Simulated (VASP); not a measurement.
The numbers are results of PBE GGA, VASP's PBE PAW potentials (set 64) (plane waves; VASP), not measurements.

VASP ran on this input.

### POSCAR
```
Be2C
1
    0.0000000000     2.1700000000     2.1700000000
    2.1700000000     0.0000000000     2.1700000000
    2.1700000000     2.1700000000     0.0000000000
Be C
2 1
Direct
  0.2500000000   0.2500000000   0.2500000000
  0.7500000000   0.7500000000   0.7500000000
  0.0000000000   0.0000000000   0.0000000000
```

File KPOINTS:
```
Automatic mesh
0
Gamma
7 7 7
0 0 0
```

INCAR:
```
! general
SYSTEM  =  Be2C
PREC    =  Accurate
ENCUT   =  400
LREAL   =  .FALSE.
LASPH   =  .TRUE.

! electronic loop
EDIFF   =  1E-6   ! SCF stop (eV)
NELM    =  100   ! most electronic steps
ALGO    =  Normal

! smearing
ISMEAR  =  -1   ! Fermi-Dirac
SIGMA   =  0.05   ! width (eV)

! functional
GGA     =  PE

! ions
ISIF    =  2

! output
LWAVE   =  .FALSE.
LCHARG  =  .FALSE.
```

POTCAR, in this order: Be C (PBE.64 set). Program: vasp_std.

Output of the run:

File OSZICAR:
```
       N       E                     dE             d eps       ncg     rms          rms(c)
DAV:   1     0.142409847619E+01    0.14241E+01   -0.35435E+03   320   0.739E+02
DAV:   2    -0.183034573878E+02   -0.19728E+02   -0.19144E+02   536   0.109E+02
DAV:   3    -0.185412491356E+02   -0.23779E+00   -0.23779E+00   336   0.134E+01
DAV:   4    -0.185423304884E+02   -0.10814E-02   -0.10814E-02   560   0.945E-01
DAV:   5    -0.185423309545E+02   -0.46612E-06   -0.46587E-06   336   0.109E-02    0.531E+00
DAV:   6    -0.175203445472E+02    0.10220E+01   -0.40579E+00   328   0.112E+01    0.217E+00
DAV:   7    -0.174646651332E+02    0.55679E-01   -0.15492E-01   464   0.318E+00    0.126E+00
DAV:   8    -0.174555189263E+02    0.91462E-02   -0.97851E-03   320   0.145E+00    0.148E-01
DAV:   9    -0.174555521967E+02   -0.33270E-04   -0.53546E-05   536   0.684E-02    0.115E-01
DAV:  10    -0.174555942626E+02   -0.42066E-04   -0.14665E-04   344   0.103E-01    0.125E-02
DAV:  11    -0.174555899837E+02    0.42788E-05   -0.37399E-05   352   0.344E-02    0.248E-03
DAV:  12    -0.174555899837E+02    0.11880E-10   -0.95093E-07   232   0.994E-03
   1 F= -.17455590E+02 E0= -.17455590E+02  d E =-.360454E-07
```

File OUTCAR:
```
------------------------ aborting loop because EDIFF is reached ----------------------------------------
  FORCE on cell =-STRESS in cart. coord.  units (eV):
  Direction    XX          YY          ZZ          XY          YZ          ZX
  --------------------------------------------------------------------------------------
  Total       -0.3140481     -0.3140481     -0.3140481     -0.0000000     -0.0000000      0.0000000
  in kB      -24.6205361    -24.6205361    -24.6205361     -0.0000000     -0.0000000      0.0000000
  external PRESSURE =     -24.6205361 kB  Pullay stress =       0.0000000 kB
  volume of cell :       20.44
      direct lattice vectors                 reciprocal lattice vectors
     0.000000000  2.170000000  2.170000000    -0.230414747  0.230414747  0.230414747
     2.170000000  0.000000000  2.170000000     0.230414747 -0.230414747  0.230414747
     2.170000000  2.170000000  0.000000000     0.230414747  0.230414747 -0.230414747
  FREE ENERGIE OF THE ION-ELECTRON SYSTEM (eV)
  ---------------------------------------------------
  free  energy   TOTEN  =       -17.4555899837 eV

  energy  without entropy=      -17.4555899477  energy(sigma->0) =      -17.45558997
```
(Selected blocks of OUTCAR.)

At this cut-off the stress carries a Pulay error, which pulls relaxed volumes low.

The structure is a typed Be2C crystal (Fm-3m). The cell was not relaxed at this level.
